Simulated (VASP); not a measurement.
# AgBr: constrained RPA: how the levels kept from screening move one pair's Coulomb integrals

AgBr, molecule in box, 2 atoms in the cell. PBE, constrained RPA for the effective Coulomb interaction; PAW potentials Br_GW, Ag_GW (PBE set).

Room added around the molecule (Å): 8; Target states: HOMO-1 to LUMO; Empty bands asked for: 238; Cutoff of the response function (eV): 80.

## Input

INCAR.step1:
```
SYSTEM = AgBr
ENCUT = 350
PREC = Accurate
ISMEAR = -1
SIGMA = 0.02
LASPH = .True.
EDIFF = 1E-7
GGA = PE
ALGO = Normal
NELM = 150
LWAVE = .True.
LCHARG = .False.
```

INCAR.step2, as INCAR.step1 but for:
```
- NELM = 150
+ NELM = 40
+ NELMIN = 12
+ NBANDS = 247
+ LOPTICS = .True.
```

INCAR.step3:
```
SYSTEM = AgBr
ENCUT = 350
PREC = Accurate
ISMEAR = -1
SIGMA = 0.02
LASPH = .True.
GGA = PE
ALGO = CRPA
NBANDS = 248
ENCUTGW = 80
PRECFOCK = Fast
LOCALIZED_BASIS = BLOCH
LWAVE = .False.
LCHARG = .False.
NTARGET_STATES = 8 9 10
```

INCAR.step4, as INCAR.step3 but for:
```
+ NCRPA_BANDS = 8 9 10
```

INCAR.step5 to INCAR.step6 change the same tag again: NCRPA_BANDS = 8 9 10 11 12, 7 8 9 10 11 12.

KPOINTS:
```
k-points
0
Gamma
  1 1 1
```

POSCAR:
```
AgBr
1.0
   10.0500000000      0.0000000000      0.0000000000
    0.0000000000      8.7300000000      0.0000000000
    0.0000000000      0.0000000000      9.0300000000
Br Ag
1 1
Direct
    0.6020149300      0.4583848800      0.5572591400
    0.3979850700      0.5416151200      0.4427408600
```

Commands (each step's output is kept before the next begins):
```
cat potpaw_PBE.64/Br_GW/POTCAR potpaw_PBE.64/Ag_GW/POTCAR > POTCAR
cp INCAR.step1 INCAR
mpirun -np 4 vasp_std > vasp.out
cp INCAR.step2 INCAR
mpirun -np 4 vasp_std > vasp.out
cp INCAR.step3 INCAR
mpirun -np 4 vasp_std > vasp.out
rm WFULL*.tmp
cp INCAR.step4 INCAR
mpirun -np 4 vasp_std > vasp.out
rm WFULL*.tmp
cp INCAR.step5 INCAR
mpirun -np 4 vasp_std > vasp.out
rm WFULL*.tmp
cp INCAR.step6 INCAR
mpirun -np 4 vasp_std > vasp.out
```

## Result

- Smallest screened Coulomb mean in the table (eV): 6.52
- Largest (eV): 6.88

The same integrals with different levels kept from screening:

| Transitions left out of the screening | Number of target states | Screened Coulomb mean (eV) | Screened exchange between states (eV) | Bare exchange between states (eV) |
|---|---|---|---|---|
| nothing | 3 | 6.52 | 0.23 | 0.30 |
| HOMO-1 to LUMO (bands 8 to 10) | 3 | 6.53 | 0.24 | 0.30 |
| HOMO-1 to LUMO+2 (bands 8 to 12) | 3 | 6.62 | 0.24 | 0.30 |
| HOMO-2 to LUMO+2 (bands 7 to 12) | 3 | 6.88 | 0.24 | 0.30 |

Target levels:

| Band | Energy (eV) | Occupation |
|---|---|---|
| 8 | -5.65 | 1.00 |
| 9 | -5.64 | 1.00 |
| 10 | -3.45 | 0.00 |

VASP 6.6.1 took 132 s on 4 cores (AMD EPYC 7R43 (Zen 3)), a shared host.
